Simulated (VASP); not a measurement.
VASP runs on CoGa (CsCl type) share one base input (PBE GGA, plane waves, VASP's PBE PAW potentials (set 64)) and change the settings named in each case.

File KPOINTS:
```
Automatic mesh
0
Gamma
11 11 11
0 0 0
```

INCAR:
```
ALGO  =  Normal
EDIFF  =  1E-6
ENCUT  =  400
GGA  =  PE
ISIF  =  2
ISMEAR  =  1
LASPH  =  .TRUE.
LCHARG  =  .FALSE.
LMAXMIX  =  4
LREAL  =  .FALSE.
LWAVE  =  .FALSE.
NELM  =  100
PREC  =  Accurate
SIGMA  =  0.1
SYSTEM  =  CoGa
```

POSCAR:
```
CoGa
2.93760
  1.0000000000   0.0000000000   0.0000000000
  0.0000000000   1.0000000000   0.0000000000
  0.0000000000   0.0000000000   1.0000000000
Ga Co
1 1
Direct
  0.5000000000   0.5000000000   0.5000000000
  0.0000000000   0.0000000000   0.0000000000
```

POTCAR, in this order: Ga_d Co (PBE.64 set). Program: vasp_std.

```csv
change,pressure (GPa),electronic steps
base run,-9.40,12
EDIFF = 1E-2,…,9
EDIFF = 1E-3,…,10
EDIFF = 1E-4,-9.45,11
EDIFF = 1E-5,-9.47,11
EDIFF = 1E-8,-9.38,15
```

### Question
Complete the blanks.

### Answer

- EDIFF = 1E-3, pressure (GPa): -8.67
- EDIFF = 1E-2, pressure (GPa): -0.31

Left out are runs that ran out of time, are held back, or changed the cell or the kind of run, fixed moments of cells without a moment, rows past the twelfth, gaps on odd meshes, pressures of charged cells and columns that move by less than the noise.

The compound is CoGa in the CsCl type structure. The cell was not relaxed at this level. The run is not spin-polarised, so no magnetic state was tried.
